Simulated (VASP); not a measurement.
Calculation: PBE GGA, VASP's PBE PAW potentials (set 64) (plane waves; VASP 6.6.1).

A VASP calculation is set up with these files.

### KPOINTS
```
Automatic mesh
0
Gamma
5 4 1
0 0 0
```

**POSCAR**
```
PbF2(110) slab
1
    4.2392295280     0.0000000000     0.0000000000
    0.0000000000     5.9951762925     0.0000000000
    0.0000000000     0.0000000000    27.8570236650
Pb F
6 12
Direct
  0.0000000000   0.0000000000   0.3141231970
  0.5000000000   0.5000000000   0.3785636483
  0.0000000000   0.0000000000   0.4640885422
  0.5000000000   0.5000000000   0.5359114578
  0.0000000000   0.0000000000   0.6214363517
  0.5000000000   0.5000000000   0.6858768030
  0.5000000000   0.2339593069   0.3128507306
  0.0000000000   0.2391709221   0.3829739091
  0.0000000000   0.7608290779   0.3829739091
  0.5000000000   0.7660406931   0.3128507306
  0.5000000000   0.2494258757   0.4622778515
  0.0000000000   0.2505741243   0.5377221485
  0.0000000000   0.7494258757   0.5377221485
  0.5000000000   0.7505741243   0.4622778515
  0.5000000000   0.2608290779   0.6170260909
  0.0000000000   0.2660406931   0.6871492694
  0.0000000000   0.7339593069   0.6871492694
  0.5000000000   0.7391709221   0.6170260909
```

INCAR:
```
LORBIT = 11   # lm-projected
LVHAR = .TRUE.
ISMEAR = 0   # Gaussian
NELMIN = 4
GGA = PE   # PBE
DIPOL = 0.5 0.5 0.5
IDIPOL = 3
SIGMA = 0.05   # width (eV)
LASPH = .TRUE.   # aspherical one-centre terms
ALGO = Normal
LMAXMIX = 4   # l cut-off of mixed one-centre charges
EDIFF = 1E-6
LREAL = Auto
NELM = 100   # most electronic steps
PREC = Normal
LWAVE = .FALSE.
LDIPOL = .TRUE.
SYSTEM = PbF2(110) slab
ENCUT = 450
LCHARG = .FALSE.
```

POTCAR, in this order: Pb_d F (PBE.64 set). Program: vasp_std. Read from the step before: WAVECAR.

The resulting files:

### OSZICAR
```
       N       E                     dE             d eps       ncg     rms          rms(c)
DAV:   1    -0.854308755708E+02   -0.85431E+02   -0.12020E-04  2000   0.575E-02    0.190E-02
DAV:   2    -0.854308675977E+02    0.79731E-05   -0.39546E-05  2348   0.333E-02    0.371E-03
DAV:   3    -0.854308662447E+02    0.13530E-05   -0.52757E-06  1760   0.134E-02    0.189E-03
DAV:   4    -0.854308654725E+02    0.77213E-06   -0.13344E-06  1392   0.899E-03
   1 F= -.85430865E+02 E0= -.85430865E+02  d E =-.312150E-19
```

### OUTCAR
```
------------------------ aborting loop because EDIFF is reached ----------------------------------------
  FORCE on cell =-STRESS in cart. coord.  units (eV):
  Direction    XX          YY          ZZ          XY          YZ          ZX
  --------------------------------------------------------------------------------------
  Total       -5.3037075     -3.6324533     -4.6839193      0.0000000      0.0000000      0.0000000
  in kB      -12.0023572     -8.2202877    -10.5997686      0.0000000      0.0000000      0.0000000
  external PRESSURE =     -10.2741378 kB  Pullay stress =       0.0000000 kB
  volume of cell :      707.98
      direct lattice vectors                 reciprocal lattice vectors
     4.239229528  0.000000000  0.000000000     0.235891922  0.000000000  0.000000000
     0.000000000  5.995176293  0.000000000     0.000000000  0.166800766  0.000000000
     0.000000000  0.000000000 27.857023665     0.000000000  0.000000000  0.035897589
 POSITION                                       TOTAL-FORCE (eV/Angst)
 -----------------------------------------------------------------------------------
      0.00000      0.00000      8.75054        -0.000000      0.000000      0.055143
      2.11961      2.99759     10.54566        -0.000000      0.000000      0.247906
      0.00000      0.00000     12.92813        -0.000000      0.000000      0.224319
      2.11961      2.99759     14.92890        -0.000000      0.000000     -0.224319
      0.00000      0.00000     17.31137        -0.000000      0.000000     -0.247906
      2.11961      2.99759     19.10649        -0.000000      0.000000     -0.055143
      2.11961      1.40263      8.71509        -0.000000      0.063029      0.023672
      0.00000      1.43387     10.66851        -0.000000      0.055904     -0.173117
      0.00000      4.56130     10.66851        -0.000000     -0.055904     -0.173117
      2.11961      4.59255      8.71509        -0.000000     -0.063029      0.023672
      2.11961      1.49535     12.87769        -0.000000      0.026760     -0.007702
      0.00000      1.50224     14.97934        -0.000000     -0.026760      0.007702
      0.00000      4.49294     14.97934        -0.000000      0.026760      0.007702
      2.11961      4.49982     12.87769        -0.000000     -0.026760     -0.007702
      2.11961      1.56372     17.18851        -0.000000     -0.055904      0.173117
      0.00000      1.59496     19.14193        -0.000000     -0.063029     -0.023672
      0.00000      4.40022     19.14193        -0.000000      0.063029     -0.023672
      2.11961      4.43146     17.18851         0.000000      0.055904      0.173117
 -----------------------------------------------------------------------------------
    total drift:                                0.000000      0.000000      0.000000
  FREE ENERGIE OF THE ION-ELECTRON SYSTEM (eV)
  ---------------------------------------------------
  free  energy   TOTEN  =       -85.4308654725 eV

  energy  without entropy=      -85.4308654725  energy(sigma->0) =      -85.43086547

 total charge

# of ion       s       p       d       tot
------------------------------------------
    1        1.507   0.328   9.866  11.700
    2        1.544   0.284   9.862  11.691
    3        1.549   0.274   9.861  11.685
    4        1.549   0.274   9.861  11.685
    5        1.544   0.284   9.862  11.691
    6        1.507   0.328   9.866  11.700
    7        1.755   4.323   0.000   6.077
    8        1.755   4.326   0.000   6.081
    9        1.755   4.326   0.000   6.081
   10        1.755   4.323   0.000   6.077
   11        1.754   4.322   0.000   6.076
   12        1.754   4.322   0.000   6.076
   13        1.754   4.322   0.000   6.076
   14        1.754   4.322   0.000   6.076
   15        1.755   4.326   0.000   6.081
   16        1.755   4.323   0.000   6.077
   17        1.755   4.323   0.000   6.077
   18        1.755   4.326   0.000   6.081
--------------------------------------------------
tot         30.257  53.653  59.179 143.090
```
(Selected blocks of OUTCAR.)

This is a single-point run: the electronic steps converged, but the atoms are held at positions that are not fully relaxed, with forces up to 0.25 eV/Å.  The stress is averaged over a cell that includes the vacuum, so it is not the pressure of bulk PbF2.

The cell is a thin slab with vacuum, built from PbF2 (fluorite, the β form): (110) face.
